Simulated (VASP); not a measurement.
# Si13P2Pt3Au2 in VASP: further runs, part 2 of 4

VASP 6.6.1. Earlier steps stand in the parts before.

## Step 3: Single point, PBE

INCAR reads:

```
SYSTEM = Si13P2Pt3Au2
PREC = Accurate
ENCUT = 520
EDIFF = 1E-7
ISMEAR = -1
SIGMA = 0.05
LREAL = Auto
LASPH = .TRUE.
NELM = 100
ALGO = Normal
ISIF = 2
LWAVE = .FALSE.
LCHARG = .TRUE.
GGA = PE
LELF = .TRUE.
LVHAR = .TRUE.
ISYM = 0
NBANDS = 73
```

KPOINTS reads:

```
Automatic mesh
0
Gamma
  1 1 1
  0.25 0.25 0.25
```

POSCAR reads:

```
Si13P2Pt3Au2
1.0
    6.4794480000     -0.0023350000     -0.0331270000
   -0.0023350000      6.7843160000      0.1466780000
   -0.0331270000      0.1466780000      7.1568870000
Si Pt P Au
13 3 2 2
Direct
    0.6181593244      0.3673001407      0.9468576092
    0.9096627325      0.5399285079      0.0402885729
    0.6284594528      0.8973304150      0.2402293547
    0.1749094021      0.8807758531      0.5695584942
    0.1447922349      0.3842629042      0.7002898911
    0.0959975097      1.0012360428      0.2692663457
    0.2722779830      0.5112803452      0.0553685107
    0.4285997254      0.6106791798      0.7480211749
    0.5414225061      0.2946405565      0.4219213487
    0.8309595013      0.0735080192      0.4960979803
    0.2202036524      0.8905452364      0.9125695700
    0.7440617653      0.5754665020      0.3579799791
    0.8874046894      0.1759928979      0.8109577207
    0.4200728445      0.1409072226      0.7064368577
    0.4116234750      0.1605619052      0.1341198976
    0.8911667960      0.8812234290      0.0068903690
    0.6683124723      0.8666322585      0.7236491649
    0.9053650624      0.6442321620      0.6290204587
    0.3596248480      0.6513550389      0.3772025237
    0.0742052753      0.3513493714      0.3336499480
```

Potentials or basis: VASP PAW PBE potentials, release 64 (Si, Pt, P, Au).

The run is started by

```sh
cat potpaw_PBE.64/Si/POTCAR potpaw_PBE.64/Pt/POTCAR potpaw_PBE.64/P/POTCAR potpaw_PBE.64/Au/POTCAR > POTCAR
mpirun -np 1 vasp_std > vasp.out
```

OUTCAR:

```text
SYSTEM = Si13P2Pt3Au2
   PREC = Accurate
   ENCUT = 520
   EDIFF = 1E-7
   ISMEAR = -1
   LREAL = Auto
   LASPH = .TRUE.
   NELM = 100
   ISIF = 2
   GGA = PE
   ISYM = 0

 ion  position               nearest neighbor table
   1  0.618  0.367  0.947-   2 2.33  15 2.33  13 2.41   8 2.46   7 2.58  14 2.67
   2  0.910  0.540  0.040-  16 2.32   1 2.33   7 2.36  12 2.54  20 2.63  18 3.00  13 3.03   5 3.11

   3  0.628  0.897  0.240-  15 2.37  16 2.40  12 2.42  10 2.58  19 2.58   9 3.10   6 3.12
   4  0.175  0.881  0.570-   6 2.32  18 2.40  19 2.44  11 2.47  14 2.59  10 2.62   8 2.73
   5  0.145  0.384  0.700-  13 2.31  18 2.39   8 2.43  14 2.43  20 2.68   7 2.83   2 3.11  19 3.21
[... 19 lines left out ...]
  16  0.891  0.881  0.007-  11 2.24   2 2.32  13 2.39   3 2.40   6 2.46  17 2.48  18 3.21
  17  0.668  0.867  0.724-  18 2.28   8 2.33  10 2.36  14 2.46  16 2.48  13 2.63
  18  0.905  0.644  0.629-  12 2.26  17 2.28   5 2.39   4 2.40   2 3.00  20 3.17  16 3.21
  19  0.360  0.651  0.377-   4 2.44  12 2.55   3 2.58   7 2.59   8 2.69   9 2.70  20 2.77   6 3.00
                             5 3.21
  20  0.074  0.351  0.334-   6 2.44   7 2.58   2 2.63  12 2.64   5 2.68  10 2.69  19 2.77  15 2.95
                             9 3.11  18 3.17

IMPORTANT INFORMATION: All symmetrisations will be switched off!
[... 166 lines left out ...]
      2      -2.6629      2.00000
      3      -2.4997      2.00000
      4      -2.0364      2.00000
      5      -0.8984      2.00000
      6      -0.7714      2.00000
[... 61 lines left out ...]
     68      12.1777      0.00000
     69      12.4914      0.00000
 [bands above 69 left out]

------------------------ aborting loop because EDIFF is reached ----------------------------------------

  FORCE on cell =-STRESS in cart. coord.  units (eV):
  Direction    XX          YY          ZZ          XY          YZ          ZX
  --------------------------------------------------------------------------------------
  -------------------------------------------------------------------------------------
  Total       23.7309913     20.6286941      8.4681781     -2.5777475     -1.5309537     -5.5037922
  in kB      120.9096620    105.1034238     43.1454606    -13.1336520     -7.8002259    -28.0418817
  external PRESSURE =      89.7195155 kB  Pullay stress =       0.0000000 kB

 VOLUME and BASIS-vectors are now :
 -----------------------------------------------------------------------------
  energy-cutoff  :      520.00
  volume of cell :      314.46
      direct lattice vectors                 reciprocal lattice vectors
     6.479448000 -0.002335000 -0.033127000     0.154337797  0.000037691  0.000713609
    -0.002335000  6.784316000  0.146678000     0.000037691  0.147464145 -0.003022054
    -0.033127000  0.146678000  7.156887000     0.000713609 -0.003022054  0.139790793

 POSITION                                       TOTAL-FORCE (eV/Angst)
 -----------------------------------------------------------------------------------
      3.97311      2.62932      6.80995        -0.228086      0.260736     -0.962343
      5.89152      3.66683      0.33740        -0.118108     -0.522413      0.573662
      4.06202      6.12154      1.83009         0.270706      0.510331      0.158538
      1.11239      6.05859      4.19966         0.018177      0.005918      0.674019
      0.91408      2.70934      5.06346        -0.017669     -0.296580     -0.070142
      0.61309      0.04766      1.92411         0.160583     -0.140351     -1.065446
[... 12 lines left out ...]
      2.31615      4.47349      2.78322         0.282022      0.276495     -0.113687
      0.46894      2.43243      2.43697        -0.250691      0.110054      0.323212
 -----------------------------------------------------------------------------------
    total drift:                                0.000466      0.002101     -0.001345

  FREE ENERGIE OF THE ION-ELECTRON SYSTEM (eV)
  ---------------------------------------------------
  free  energy   TOTEN  =      -106.5479832889 eV

  energy  without entropy=     -106.5381356120  energy(sigma->0) =     -106.54305945
```

OSZICAR:

```text
N       E                     dE             d eps       ncg     rms          rms(c)
DAV:   1     0.457040708277E+03    0.45704E+03   -0.49830E+04   146   0.139E+03
DAV:   2    -0.791594019859E+02   -0.53620E+03   -0.50581E+03   163   0.245E+02
DAV:   3    -0.112847484145E+03   -0.33688E+02   -0.32676E+02   180   0.515E+01
DAV:   4    -0.113623594446E+03   -0.77611E+00   -0.76860E+00   172   0.863E+00
DAV:   5    -0.113642703950E+03   -0.19110E-01   -0.19078E-01   172   0.135E+00    0.293E+01
DAV:   6    -0.107573706841E+03    0.60690E+01   -0.48421E+01   172   0.361E+01    0.197E+01
DAV:   7    -0.106697957902E+03    0.87575E+00   -0.80816E+00   172   0.143E+01    0.996E+00
DAV:   8    -0.106624023154E+03    0.73935E-01   -0.13837E+00   172   0.532E+00    0.262E+00
DAV:   9    -0.106549317944E+03    0.74705E-01   -0.28162E-01   172   0.353E+00    0.793E-01
DAV:  10    -0.106548064851E+03    0.12531E-02   -0.49609E-02   164   0.905E-01    0.532E-01
DAV:  11    -0.106547950629E+03    0.11422E-03   -0.26674E-03   172   0.215E-01    0.292E-01
DAV:  12    -0.106547984103E+03   -0.33474E-04   -0.63633E-04   172   0.123E-01    0.625E-02
DAV:  13    -0.106547983176E+03    0.92756E-06   -0.10161E-04   172   0.647E-02    0.236E-02
DAV:  14    -0.106547982981E+03    0.19479E-06   -0.16424E-05   172   0.178E-02    0.116E-02
DAV:  15    -0.106547983223E+03   -0.24179E-06   -0.58816E-06   172   0.137E-02    0.489E-03
DAV:  16    -0.106547983289E+03   -0.66112E-07   -0.94166E-07   164   0.642E-03
   1 F= -.10654798E+03 E0= -.10654306E+03  d E =-.984768E-02
```

stdout:

```text
POSCAR found type information on POSCAR SiPtP Au
 POSCAR found :  4 types and      20 ions
 scaLAPACK will be used
 LDA part: xc-table for (Slater+PW92), standard interpolation
 POSCAR, INCAR and KPOINTS ok, starting setup
 FFT: planning ... GRIDC
 FFT: planning ... GRID_SOFT
 FFT: planning ... GRID
 WAVECAR not read
 entering main loop
```

It took 35 s on 1 thread of Intel Xeon 6975P-C (Granite Rapids), shared host; peak memory 0.33 GiB.

Results:

| Item | Value |
| --- | --- |
| Free energy | -106.5480 eV |
| Pressure | 9.0 GPa |
| Largest force | 1.830 eV/Å |

Forces on the atoms (eV/Å):
```
Si  -0.228  0.261 -0.962
Si  -0.118 -0.522  0.574
Si   0.271  0.510  0.159
Si   0.018  0.006  0.674
Si  -0.018 -0.297 -0.070
Si   0.161 -0.140 -1.065
Si   0.146 -0.229 -0.056
Si  -0.062  0.044  0.263
Si  -0.239 -0.359 -0.694
Si  -0.143  0.518  0.112
Si   1.735  0.343 -0.470
Si   0.628 -0.126 -0.225
Si  -0.097 -0.481 -0.445
Pt  -0.345 -0.545  0.425
Pt  -0.644 -0.143 -0.074
Pt  -1.394  0.826  0.787
P    0.539 -0.435  0.926
P   -0.241  0.384 -0.067
Au   0.282  0.276 -0.114
Au  -0.251  0.110  0.323
```

Caveat: the k points lie up to 0.97 Å⁻¹ apart; the atoms stand as in a frame of molecular dynamics.

(Part 2 of 4 ends here.)
